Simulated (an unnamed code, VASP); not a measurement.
**Ti: VASP beside the unnamed code**

Wanted: the spread between two codes on one cell, functional and k mesh. Of the first pair: The structure shown is the start of the unnamed-code relaxation below; VASP solves that cell, so the two are compared at the walk's first step.

Main program and level: unnamed code; plane waves, with VASP 6.6.1 beside it; PBEsol.

### 1. Starting point

The cell holds 5 atoms: 5 Ti. Cell: a = 2.940 Å, b = 2.940 Å, c = 23.300 Å, α = 90.0°, β = 90.0°, γ = 60.0°. It derives from Ti. Vacuum lies along c.

### 2. The unnamed code: relaxation, PBEsol

The unnamed code runs on its default PAW (the set named soft_2) files.

The two programs are compared at the cell with which this relaxation starts, whose forces are those of its first step.

Input file input.yaml:

```yaml
crystal:
  lattice:
    - [2.94, 0.0, 0.0]
    - [1.47, 2.5461146871, 0.0]
    - [0.0, 0.0, 23.3]
  atoms:
    - { symbol: Ti, position: [0.0, 0.0, 0.699570815] }
    - { symbol: Ti, position: [0.666666667, 0.666666667, 0.599785408] }
    - { symbol: Ti, position: [0.0, 0.0, 0.5] }
    - { symbol: Ti, position: [0.666666667, 0.666666667, 0.400214592] }
    - { symbol: Ti, position: [0.0, 0.0, 0.300429185] }
kpoints:
  mp_grid: { grid: [18, 18, 1] }
scf:
  occupations: { method: fermi_dirac, width: 0.05 }
  n_extra_bands: 12
hamiltonian:
  xc: pbesol
  pseudopotentials: { kind: paw }
output:
  forces: true
  write_potential: true
  volumetric_format: []
  dos:
    projected: true
    de: 0.05
    e_range: [-30, 12]
    method: { smearing: { sigma: 0.1, scheme: gaussian } }
relax:
  f_tol: 0.03
  max_steps: 50
  constraints: [{ sites: [2] }]
```

Command:

```
dft run input.yaml --threads 4 --pin off --max-ram 14336MiB --backend cpu --events-out ev --progress --plain --runs-dir out
```

Numbers of over 12 decimals in the logs are rounded to 6 here.

The log of the run:

```text
scf.n_extra_bands = 12 over 30 filled bands (N_el = 60.0): the run solves 42 bands
Engine: dft, aarch64-unknown-linux-gnu
Pseudopotentials: kind: paw
Pseudopotential: Ti, paw, valence charge 12, recommended cutoff 420 eV (normal), Ti.paw
Functional definition: PBEsol
  exchange = pbesol_x
  correlation = pbesol_c
Crystal: 5 atoms, lattice volume = 174.414 Å³
Basis set: ecut = 420 eV, 3353 PW (Γ), exchange–correlation on 40×40×320 points (8 copies of the dense FFT grid, shifted against one another)
Bands: 42, of which v1, the nominal top of the filled ones, is band 30 counted from 1 (29 counted from 0)
Symmetry: 12 space group operations
Space group: P-6m2 (ITA 187), of the structure as read, at distance tolerance 5.6e-5 Å
k-points: 37 of 324 (time reversal used)
Non-local potential: Ti, projectors of the file, l = 0: 3, l = 1: 2, l = 2: 3, l = 3: 1
PAW form: soft (Blöchl's): semilocal exchange-correlation on the pseudo side does not see the compensation charge
PAW frozen core: Ti, regenerated for the run's functional, and the local potential with it (the file was generated under x = pbe(κ = 0.804, μ = 0.219515), c = pbe(β = 0.066725))
PAW one-centre angular grid: Ti, 590 points (default); XC on 64 Gauss nodes
Initial density: superposition of atomic densities (neutral atoms: chi_scale 0, normalization atom), corrected by the library's trained network
Initial wavefunctions: pseudopotential atomic-orbital guess
Functional: x = pbesol(κ = 0.804, μ = 0.123457), c = pbesol(β = 0.046)
SCF iter   1: F=—  HF=-12367.365842 eV  |F-HF|=—  |Δ(HF+E_count)|=         —  Δρ=1.16e-2  dr2=2.22e0  ethr=1.77e-3  ⟨swp⟩=8.2  Hψ=7222  notcnv=0
preconditioner: auto → LDOS  [metal: Δε(μ)=0.012 eV  Ē_g=2.833 eV  σ=0.050 eV  W_gap=0.06  n_scr=16 (ndim 8)  ℏωp=12.6 eV  f_vac=0.433  D(μ)=9.82/eV (n_scr^D=112)  β→1.0]
SCF iter   2: F=—  HF=-12367.328100 eV  |F-HF|=—  |Δ(HF+E_count)|=   3.77e-2  Δρ=4.47e-3  dr2=6.06e-2  ethr=1.77e-3  ⟨swp⟩=2.0  Hψ=2178  notcnv=0  defer=31
SCF iter   3: F=—  HF=-12367.322524 eV  |F-HF|=—  |Δ(HF+E_count)|=   5.58e-3  Δρ=1.27e-3  dr2=1.24e-2  ethr=1.01e-4  ⟨swp⟩=2.5  Hψ=2577  notcnv=0  defer=31
SCF iter   4: F=—  HF=-12367.322020 eV  |F-HF|=—  |Δ(HF+E_count)|=   5.04e-4  Δρ=2.80e-4  dr2=2.71e-4  ethr=2.07e-5  ⟨swp⟩=1.8  Hψ=1643  notcnv=0  defer=31
SCF iter   5: F=—  HF=-12367.322041 eV  |F-HF|=—  |Δ(HF+E_count)|=   2.07e-5  Δρ=1.97e-4  dr2=1.72e-4  ethr=4.52e-7  ⟨swp⟩=2.4  Hψ=2215  notcnv=0  defer=31
SCF iter   6: F=-12367.322037 eV  HF=-12367.322037 eV  |F-HF|=1.52e-7  |Δ(HF+E_count)|=   3.87e-6  Δρ=3.89e-5  dr2=6.91e-6  ethr=3.75e-8  ⟨swp⟩=13.8  Hψ=12620  notcnv=0
SCF 1 converged in 6 iterations: F = -12367.322037 eV  dr2 = 6.91e-6
  greatest PAW one-centre occupation: 0.999 electrons in one spin orbital (limit 2), on the Ti atom at site 2 (counted from 0), in its partial waves of l = 0
relax step   1: F+E_penalty+E_count = -12367.32203713 eV  Δ(F+E_penalty+E_count) = +0.000e0 eV  max|allowed force component| = 7.624e-1 eV/Å  Δτ_max = 0.0000 Å  (6 SCF iters, dr2 threshold 2.25e-5 eV, accepted)
[...]
relax step   3: F+E_penalty+E_count = -12367.50606131 eV  Δ(F+E_penalty+E_count) = -7.744e-3 eV  max|allowed force component| = 1.528e-1 eV/Å  Δτ_max = 0.0970 Å  (7 SCF iters, dr2 threshold 6.60e-6 eV, accepted)
[...]
relax step   4: F+E_penalty+E_count = -12367.51224236 eV  Δ(F+E_penalty+E_count) = -6.181e-3 eV  max|allowed force component| = 1.545e-2 eV/Å  Δτ_max = 0.0403 Å  (6 SCF iters, dr2 threshold 4.24e-6 eV, accepted)
[...]
relax step   5: F+E_penalty+E_count = -12367.51224371 eV  Δ(F+E_penalty+E_count) = -1.356e-6 eV  max|allowed force component| = 1.576e-2 eV/Å  Δτ_max = 0.0000 Å  (4 SCF iters, accepted)
NSCF: frozen V_eff on 37 k-points
the band table was solved once a step of the walk had ended and its energy, with any forces and stress, was formed, with the checks that follow a solve (8209 applications of the Hamiltonian). They found nothing against the state; the energy, forces and stress were not computed again (output.eigenvalues in the input reference)
WARN: The output density's exchange-correlation potential varies sharply where the density is thin. Do not read a vacuum level from v_tot or v_xc, or from such a field of the output density. On a cell that repeats whose density bears no net charge and no dipole along the vacuum's axis use v_es (v_loc + v_h of the components); under efield.dipole_correction with no amplitude use v_es + v_field, which holds any externa [...]
SCF converged after 4 iterations
Free energy (F): -12367.512244 eV
Harris-Foulkes:  -12367.512244 eV  (|F-HF|=5.95e-8)
Internal energy: -12367.456699 eV  (E = F + TS)
E sigma→0 (E₀):  -12367.484471 eV
Entropy (-TS):   -0.055545 eV (-11.109 meV/atom)
Fermi energy:    4.454656 eV
--- Per-component energies (eV) ---
  E_band       = -1313.385633
  E_kinetic    = 1361.996950
  E_local      = -50834.739957  (includes V_loc(G=0)·N_el)
  E_nonlocal   = 49.193046
  E_hartree    = 24784.827000
  E_xc         = -481.755787
  E_vxc        = -605.204267  (∫ρ·V_xc dr)
  E_paw        = -5113.509354  (= ΣΔE_a)
  E_vpaw       = -854.305991  (= ΣTr[D̂ρ^β])
  E_aug_tail   = 0.000546  (compensation charges beyond the density's cutoff)
  E_ewald      = 17865.833936
  E_core_change = 0.696922  (= ΣΔE_core)
  E_smearing   = -0.055545  (= −TS)
  E_closure    = 0.000000  (closes the sum)
  Σ components = -12367.512244   (vs F -12367.512244, Δ=0.00e0)
--- Forces (eV/Å), atoms counted from 1 ---
  atom   1  Ti    -0.00000000     0.00000000    -0.00904291
  atom   2  Ti     0.00000000     0.00000000     0.01576035
  atom   3  Ti     0.00000000    -0.00000000     0.00000000
  atom   4  Ti     0.00000000     0.00000000    -0.01576035
  atom   5  Ti    -0.00000000     0.00000000     0.00904291
  max |Σ_I F_I| component: 1.48e-16 eV/Å
--- Band table (eV; the first three rows and the last of 37) ---
  k-point 0: bands = [... 26 lower, 4.3560, 5.0078, 5.0088, 5.0088, 5.0253, 5.0491, 5.0491, 5.1257, ... 8 higher]
  k-point 1: bands = [... 26 lower, 4.3483, 4.8041, 4.8762, 5.0163, 5.0247, 5.0594, 5.0864, 5.1872, ... 8 higher]
  k-point 2: bands = [... 26 lower, 4.3019, 4.5068, 4.6173, 4.8671, 4.9543, 5.1088, 5.1890, 5.2003, ... 8 higher]
  k-point 36: bands = [... 26 lower, 3.1964, 3.5805, 3.7431, 4.3029, 4.4842, 4.5680, 4.5727, 4.5863, ... 8 higher]
--- Relaxed structure (5 steps of the walk, 5 accepted, 0 SCFs on fresh bases) ---
  F+E_penalty+E_count = -12367.51224371 eV   max|allowed force component| = 1.576e-2 eV/Å
  atoms:
    - { symbol: Ti, position: [0, 0, 0.690187] }
    - { symbol: Ti, position: [0.666667, 0.666667, 0.599459] }
    - { symbol: Ti, position: [0.0, 0.0, 0.500000] }
    - { symbol: Ti, position: [0.666667, 0.666667, 0.400541] }
    - { symbol: Ti, position: [0, 0, 0.309813] }
```

Elapsed: 52 s, on 4 threads of Arm Neoverse V1, shared host; peak memory 0.63 GiB.

### 3. VASP: single point, PBEsol, start cell, pair 1

The same cell, functional, mesh and smearing now go to VASP, with its own data sets.

Lines of VASP's logs that name or quote its potential files are left out.

Input file INCAR:

```
SYSTEM = Ti
PREC = Accurate
ENCUT = 400
EDIFF = 1E-06
NELM = 120
ISMEAR = -1
SIGMA = 0.05
LREAL = .FALSE.
ALGO = Normal
GGA = PS
NBANDS = 37
LASPH = .TRUE.
LORBIT = 11
LWAVE = .FALSE.
LCHARG = .FALSE.
ISIF = 2
GGA_COMPAT = .FALSE.
KPAR = 2
```

Input file POSCAR:

```
Ti
1.0
    2.9400000000      0.0000000000      0.0000000000
    1.4700000000      2.5461146871      0.0000000000
    0.0000000000      0.0000000000     23.3000000000
Ti
5
Direct
    0.0000000000      0.0000000000      0.6995708155
    0.6666666667      0.6666666667      0.5997854077
    0.0000000000      0.0000000000      0.5000000000
    0.6666666667      0.6666666667      0.4002145923
    0.0000000000      0.0000000000      0.3004291845
```

Input file KPOINTS:

```
Automatic mesh
0
Gamma
18 18 1
0 0 0
```

Potentials, in the order of the species: Ti_sv (PBE family, release 64).

Command:

```
mpirun -np 2 vasp_std
```

The log of the run:

```text
[banner, memory and clock lines left out]
running    2 mpi-ranks, on    1 nodes
 distrk:  each k-point on    1 cores,    2 groups
 distr:  one band on    1 cores,    1 groups

 POSCAR found type information on POSCAR Ti
 POSCAR found :  1 types and       5 ions
|                                                                             |
|               ----> ADVICE to this user running VASP <----                  |
|                                                                             |
|     You enforced a specific xc type in the INCAR file but a different       |
|     [... a line on the potential file left out ...]
|     I HOPE YOU KNOW WHAT YOU ARE DOING!                                     |
|                                                                             |

 LDA part: xc-table for (Slater+PW92), standard interpolation
 POSCAR, INCAR and KPOINTS ok, starting setup
 FFT: planning ... GRIDC
 FFT: planning ... GRID_SOFT
 FFT: planning ... GRID
 WAVECAR not read
 entering main loop
       N       E                     dE             d eps       ncg     rms          rms(c)
DAV:   1     0.691805153277E+03    0.69181E+03   -0.29853E+04  3066   0.150E+03
DAV:   2     0.539055243987E+02   -0.63790E+03   -0.62745E+03  2869   0.501E+02
DAV:   3    -0.300038701115E+02   -0.83909E+02   -0.81917E+02  4687   0.159E+02
DAV:   4    -0.458275293655E+02   -0.15824E+02   -0.15676E+02  4140   0.550E+01
DAV:   5    -0.473174997979E+02   -0.14900E+01   -0.14875E+01  4345   0.156E+01    0.199E+01
DAV:   6    -0.833304302400E+02   -0.36013E+02   -0.29027E+02  4764   0.812E+01    0.422E+01
DAV:   7    -0.370315611732E+02    0.46299E+02   -0.25197E+02  4222   0.496E+01    0.108E+01
DAV:   8    -0.424608020263E+02   -0.54292E+01   -0.88417E+01  4087   0.373E+01    0.151E+01
DAV:   9    -0.399903648480E+02    0.24704E+01   -0.19670E+01  3959   0.169E+01    0.585E+00
DAV:  10    -0.398892830301E+02    0.10108E+00   -0.12476E+00  4141   0.469E+00    0.523E+00
DAV:  11    -0.397192417418E+02    0.17004E+00   -0.40040E-01  4352   0.312E+00    0.400E+00
DAV:  12    -0.395888635616E+02    0.13038E+00   -0.88852E-01  3883   0.639E+00    0.254E+00
DAV:  13    -0.395091494988E+02    0.79714E-01   -0.49186E-01  4260   0.445E+00    0.793E-01
DAV:  14    -0.395114033517E+02   -0.22539E-02   -0.41214E-02  3820   0.128E+00    0.433E-01
[...]
DAV:  19    -0.395105554775E+02   -0.39196E-04   -0.12638E-04  3780   0.107E-01    0.228E-02
DAV:  20    -0.395105666758E+02   -0.11198E-04   -0.68136E-05  3727   0.806E-02    0.239E-02
DAV:  21    -0.395106098720E+02   -0.43196E-04   -0.66210E-05  3584   0.597E-02    0.691E-03
DAV:  22    -0.395106298574E+02   -0.19985E-04   -0.69213E-06  3060   0.147E-02    0.646E-03
DAV:  23    -0.395106745837E+02   -0.44726E-04   -0.55642E-06  2796   0.176E-02    0.554E-03
DAV:  24    -0.395106843362E+02   -0.97526E-05   -0.26409E-06  2267   0.121E-02    0.205E-03
DAV:  25    -0.395106874102E+02   -0.30740E-05   -0.60311E-07  1776   0.632E-03    0.134E-03
DAV:  26    -0.395106882983E+02   -0.88807E-06   -0.23655E-07  1703   0.403E-03
   1 F= -.39510688E+02 E0= -.39470277E+02  d E =-.808223E-01
```

Hardware: 2 MPI ranks of AMD EPYC 7R43 (Zen 3), shared host.

[end of part 1 of 2]

[Lines on the potential files, build, host, timing and source positions are cut from VASP's logs without a mark.]

[Logs are printed without paths, hosts, clocks, repeated set-up lines and the standing remarks that a program may print on its own settings, such as how far it seeks lower states.]

[Hosts, paths, dates, database ids (printed as entryN), source tags and the programs' standing remarks are cut or masked in the printed files.]

[VASP runs that did not converge can be left out without a line of their own.]
